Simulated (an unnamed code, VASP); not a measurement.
**Cross-check of AlInP2 between VASP and the unnamed code**

Aim: how closely do two programs agree when they are given the same cell, functional and k mesh? Of the first pair: The structure shown is the start of the unnamed-code relaxation below; VASP solves that cell, so the two are compared at the walk's first step.

Main program and level: unnamed code; plane waves, with VASP 6.6.1 beside it; LDA.

## Step 1: Starting point

The cell holds 16 atoms: 4 Al, 8 P and 4 In. Cell: a = 4.072 Å, b = 4.072 Å, c = 22.173 Å, α = 90.0°, β = 90.0°, γ = 90.0°. It derives from AlP and InP. As first built, before any earlier steps moved the atoms or strained the cell (in the runner's words): kind superlattice; a AlP; b InP; planes_each 8; in_plane_lattice_ang 5.7585; series ['offset AlP InP', 5.7585, 'in-plane lattice (Å)']. The structure's axis is c.

## Step 2: unnamed code: relaxation, LDA

The unnamed code runs on its default PAW (the set named soft_2) files.

The two programs are compared at the cell with which this relaxation starts, whose forces are those of its first step.

Contents of input.yaml:

```yaml
crystal:
  lattice:
    - [4.0718743995, 0.0, 0.0]
    - [0.0, 4.0718743995, 0.0]
    - [0.0, 0.0, 22.173]
  atoms:
    - { symbol: Al, position: [0.0, 0.0, 0.0] }
    - { symbol: P, position: [0.5, 0.0, 0.0576461237] }
    - { symbol: Al, position: [0.5, 0.5, 0.1152922473] }
    - { symbol: P, position: [0.0, 0.5, 0.172938371] }
    - { symbol: Al, position: [0.0, 0.0, 0.2305844947] }
    - { symbol: P, position: [0.5, 0.0, 0.2882306183] }
    - { symbol: Al, position: [0.5, 0.5, 0.345876742] }
    - { symbol: P, position: [0.0, 0.5, 0.4035228656] }
    - { symbol: In, position: [0.0, 0.0, 0.4611689893] }
    - { symbol: P, position: [0.5, 0.0, 0.5285228656] }
    - { symbol: In, position: [0.5, 0.5, 0.595876742] }
    - { symbol: P, position: [0.0, 0.5, 0.6632306183] }
    - { symbol: In, position: [0.0, 0.0, 0.7305844947] }
    - { symbol: P, position: [0.5, 0.0, 0.797938371] }
    - { symbol: In, position: [0.5, 0.5, 0.8652922473] }
    - { symbol: P, position: [0.0, 0.5, 0.9326461237] }
kpoints:
  mp_grid: { grid: [6, 6, 2] }
scf:
  occupations: { method: fermi_dirac, width: 0.02 }
  n_extra_bands: 16
hamiltonian:
  xc: lda
  pseudopotentials: { kind: paw }
output:
  forces: true
relax:
  f_tol: 0.03
  max_steps: 40
  cell: { fix: [a, b, angles] }
```

Run with:

```bash
$ dft run input.yaml --threads 3 --pin off --max-ram 8192MiB --backend cpu --events-out ev --progress --plain --runs-dir out
```

Numbers of over 12 decimals in the logs are rounded to 6 here.

The program printed:

```text
scf.n_extra_bands = 16 over 52 filled bands (N_el = 104.0): the run solves 68 bands
Engine: dft, x86_64-unknown-linux-gnu
Pseudopotentials: kind: paw
Pseudopotential: Al, paw, valence charge 3, recommended cutoff 420 eV (normal), Al.paw
Pseudopotential: P, paw, valence charge 5, recommended cutoff 420 eV (normal), P.paw
Pseudopotential: In, paw, valence charge 13, recommended cutoff 420 eV (normal), In.paw
Functional definition: SPW92
  exchange = slater_x
  correlation = pw_c
Crystal: 16 atoms, lattice volume = 367.632 Å³
Basis set: ecut = 420 eV, 7195 PW (Γ)
Bands: 68, of which v1, the nominal top of the filled ones, is band 52 counted from 1 (51 counted from 0)
Symmetry: 4 space group operations
Space group: Pmm2 (ITA 25), of the structure as read, at distance tolerance 7.2e-5 Å
k-points: 32 of 72
Non-local potential: Al, projectors of the file, l = 0: 2, l = 1: 2, l = 2: 1
Non-local potential: P, projectors of the file, l = 0: 2, l = 1: 2, l = 2: 2
Non-local potential: In, projectors of the file, l = 0: 2, l = 1: 2, l = 2: 2, l = 3: 2
PAW form: soft (Blöchl's): semilocal exchange-correlation on the pseudo side does not see the compensation charge
PAW frozen core: Al, regenerated for the run's functional, and the local potential with it (the file was generated under x = pbe(κ = 0.804, μ = 0.219515), c = pbe(β = 0.066725))
PAW frozen core: P, regenerated for the run's functional, and the local potential with it (the file was generated under x = pbe(κ = 0.804, μ = 0.219515), c = pbe(β = 0.066725))
PAW frozen core: In, regenerated for the run's functional, and the local potential with it (the file was generated under x = pbe(κ = 0.804, μ = 0.219515), c = pbe(β = 0.066725))
PAW one-centre angular grid: Al, 110 points (default); XC on 64 Gauss nodes
PAW one-centre angular grid: P, 110 points (default); XC on 64 Gauss nodes
PAW one-centre angular grid: In, 590 points (default); XC on 64 Gauss nodes
Initial density: superposition of atomic densities (neutral atoms: chi_scale 0, normalization atom), corrected by the library's trained network
Initial wavefunctions: pseudopotential atomic-orbital guess
Functional: x = slater, c = lda
SCF iter   1: F=—  HF=-29693.677200 eV  |F-HF|=—  |Δ(HF+E_count)|=         —  Δρ=6.65e-3  dr2=2.19e-1  ethr=1.77e-3  ⟨swp⟩=9.4  Hψ=11107  notcnv=0  defer=44
preconditioner: auto → Resta (q_TF=auto, 2.211 Å⁻¹)  ε∞=3.9  [insulator: Δε(μ)=0.838 eV  Ē_g=11.640 eV  σ=0.020 eV  W_gap=1.00  n_scr=70 (ndim 8)  ℏωp=19.8 eV  f_vac=0.001  D(μ)=0.00/eV (n_scr^D=0)  ε∞_Penn≈3.9]
SCF iter   2: F=—  HF=-29693.634519 eV  |F-HF|=—  |Δ(HF+E_count)|=   4.27e-2  Δρ=3.34e-3  dr2=5.11e-2  ethr=2.10e-4  ⟨swp⟩=2.2  Hψ=3173  notcnv=0  defer=243
SCF iter   3: F=—  HF=-29693.620664 eV  |F-HF|=—  |Δ(HF+E_count)|=   1.39e-2  Δρ=4.88e-4  dr2=1.49e-3  ethr=4.91e-5  ⟨swp⟩=2.6  Hψ=2976  notcnv=0  defer=270
SCF iter   4: F=—  HF=-29693.620565 eV  |F-HF|=—  |Δ(HF+E_count)|=   9.90e-5  Δρ=1.21e-4  dr2=8.35e-5  ethr=1.43e-6  ⟨swp⟩=2.1  Hψ=2955  notcnv=0  defer=270
SCF iter   5: F=—  HF=-29693.620716 eV  |F-HF|=—  |Δ(HF+E_count)|=   1.51e-4  Δρ=3.80e-5  dr2=5.41e-6  ethr=8.03e-8  ⟨swp⟩=2.4  Hψ=3552  notcnv=0  defer=270
SCF iter   6: F=—  HF=-29693.620717 eV  |F-HF|=—  |Δ(HF+E_count)|=   7.13e-7  Δρ=8.05e-6  dr2=4.28e-7  ethr=5.20e-9  ⟨swp⟩=2.0  Hψ=3601  notcnv=0  defer=270
SCF iter   7: F=-29693.620717 eV  HF=-29693.620717 eV  |F-HF|=1.51e-8  |Δ(HF+E_count)|=   6.61e-8  Δρ=1.74e-6  dr2=2.49e-8  ethr=9.62e-11  ⟨swp⟩=5.4  Hψ=7893  notcnv=0
SCF 1 converged in 7 iterations: F = -29693.620717 eV  dr2 = 2.49e-8
  greatest PAW one-centre occupation: 0.982 electrons in one spin orbital (limit 2), on the In atom at site 14 (counted from 0), in its partial waves of l = 2
relax step   1: F+E_penalty+E_count = -29693.62071706 eV  Δ(F+E_penalty+E_count) = +0.000e0 eV  max|allowed force component| = 1.508e0 eV/Å  Δτ_max = 0.0000 Å  P = -2.083 GPa  Ω = 367.632 Å³  fix = [a, b, alpha, beta, gamma]  reactions: a -2.977, b -2.208 GPa  (7 SCF iters, dr2 threshold 1.00e-7 eV, accepted)
[...]
relax step   4: F+E_penalty+E_count = -29693.96515882 eV  Δ(F+E_penalty+E_count) = -7.900e-5 eV  max|allowed force component| = 1.275e-3 eV/Å  Δτ_max = 0.0030 Å  P = -1.547 GPa  Ω = 363.210 Å³  energy of the carried Pulay correction = +1.082e-3 eV  fix = [a, b, alpha, beta, gamma]  reactions: a -2.322, b -2.321 GPa  (6 SCF iters, dr2 threshold 6.28e-8 eV, accepted)
[...]
relax step   5: F+E_penalty+E_count = -29693.96417816 eV  Δ(F+E_penalty+E_count) = +9.807e-4 eV  max|allowed force component| = 1.270e-3 eV/Å  Δτ_max = 0.0000 Å  P = -1.550 GPa  Ω = 363.210 Å³  fix = [a, b, alpha, beta, gamma]  reactions: a -2.323, b -2.323 GPa  stress off target by 4.23e-3 GPa on what of the cell is left free  SCF on the basis re-selected at this cell (its energy is not comparable with the rows above)  (8 SCF iters)
basis re-selected at this cell: Δ(F+E_penalty+E_count) = +9.807e-4 eV, ΔP = -0.003 GPa vs the last step (what re-selecting the basis moved, of the pressure what is left beyond the Pulay correction that the steps carried, after the strain that the cell walked since its last selection, with what the two solves' SCF thresholds leave and, on support functions, any second-order correction that the steps lacked; it is no m [...]
SCF converged after 8 iterations
Free energy (F): -29693.964178 eV
Harris-Foulkes:  -29693.964178 eV  (|F-HF|=1.09e-11)
Internal energy: -29693.964178 eV  (E = F + TS)
E sigma→0 (E₀):  -29693.964178 eV
Fermi energy:    6.528568 eV
--- Per-component energies (eV) ---
  E_band       = -230.117917
  E_kinetic    = 1632.907084
  E_local      = -11336.106017  (includes V_loc(G=0)·N_el)
  E_nonlocal   = 1808.156545
  E_hartree    = 4986.964346
  E_xc         = -1499.889321
  E_vxc        = -1007.518775  (∫ρ·V_xc dr)
  E_paw        = -22159.081240  (= ΣΔE_a)
  E_vpaw       = -1301.485557  (= ΣTr[D̂ρ^β])
  E_aug_tail   = 0.000113  (compensation charges beyond the density's cutoff)
  E_ewald      = -3129.215513
  E_core_change = 2.299824  (= ΣΔE_core)
  E_smearing   = -0.000000  (= −TS)
  E_closure    = 0.000000  (closes the sum)
  Σ components = -29693.964178   (vs F -29693.964178, Δ=0.00e0)
--- Forces (eV/Å), atoms counted from 1 ---
  atom   1  Al     0.00000000     0.00000000    -0.00023729
  atom   2  P      0.00000000     0.00000000    -0.00034634
  atom   3  Al    -0.00000000    -0.00000000     0.00081900
  atom   4  P      0.00000000     0.00000000    -0.00012553
  atom   5  Al     0.00000000     0.00000000    -0.00002201
  atom   6  P     -0.00000000    -0.00000000     0.00059272
  atom   7  Al    -0.00000000    -0.00000000     0.00014240
  atom   8  P      0.00000000     0.00000000    -0.00004566
  atom   9  In     0.00000000     0.00000000    -0.00011831
  atom  10  P     -0.00000000    -0.00000000     0.00061814
  atom  11  In     0.00000000     0.00000000    -0.00049746
  atom  12  P      0.00000000     0.00000000    -0.00036896
  atom  13  In    -0.00000000    -0.00000000     0.00075648
  atom  14  P      0.00000000     0.00000000    -0.00126952
  atom  15  In    -0.00000000    -0.00000000     0.00026890
  atom  16  P      0.00000000     0.00000000    -0.00016449
  max |Σ_I F_I| component: 2.08e-6 eV/Å
--- Stress (GPa, compression-positive) ---
       -2.323435       0.000000       0.000000
        0.000000      -2.322540      -0.000000
        0.000000      -0.000000      -0.004233
  P = ⅓ Tr σ = -1.5501 GPa (-15.501 kbar)
--- Relaxed structure (4 steps of the walk, 4 accepted, 1 SCFs on fresh bases) ---
  F+E_penalty+E_count = -29693.96417816 eV   max|allowed force component| = 1.270e-3 eV/Å   (the final SCF, on the basis selected at the relaxed cell)
  cell:  # Å, volume = 363.2103 Å³
    - [4.0718743995, 0, 0]
    - [0, 4.0718743995, 0]
    - [0, 0, 21.906317]
  atoms:
    - { symbol: Al, position: [-4.712216320682919e-18, 0.0, -0.00519629] }
    - { symbol: P, position: [0.500000, 0, 0.052520] }
    - { symbol: Al, position: [0.500000, 0.500000, 0.110293] }
    - { symbol: P, position: [-4.407744546020301e-18, 0.500000, 0.168078] }
    - { symbol: Al, position: [-4.2832688576655864e-18, 0, 0.225861] }
    - { symbol: P, position: [0.500000, 0.0, 0.283639] }
    - { symbol: Al, position: [0.500000, 0.500000, 0.341362] }
    - { symbol: P, position: [-4.864053429698902e-18, 0.500000, 0.398159] }
    - { symbol: In, position: [4.509765247595627e-18, 0.0, 0.466142] }
    - { symbol: P, position: [0.500000, 0.0, 0.533444] }
    - { symbol: In, position: [0.500000, 0.500000, 0.600765] }
    - { symbol: P, position: [4.407908399661599e-18, 0.500000, 0.668091] }
    - { symbol: In, position: [4.380314355596045e-18, 0.0, 0.735415] }
    - { symbol: P, position: [0.500000, 0.0, 0.802735] }
    - { symbol: In, position: [0.500000, 0.500000, 0.870032] }
    - { symbol: P, position: [4.865967529953286e-18, 0.500000, 0.938012] }
```

It took 1.7 min on 3 threads of Intel Xeon at 2.80GHz (Skylake/Cascade Lake), shared host; peak memory 1 GiB.

(Part 1 of 2 ends here.)

[Lines on the potential files, build, host, timing and source positions are cut from VASP's logs without a mark.]

[Logs are printed without paths, hosts, clocks, repeated set-up lines and the standing remarks that a program may print on its own settings, such as how far it seeks lower states.]

[Hosts, paths, dates, database ids (printed as entryN), source tags and the programs' standing remarks are cut or masked in the printed files.]

[VASP runs that did not converge can be left out without a line of their own.]
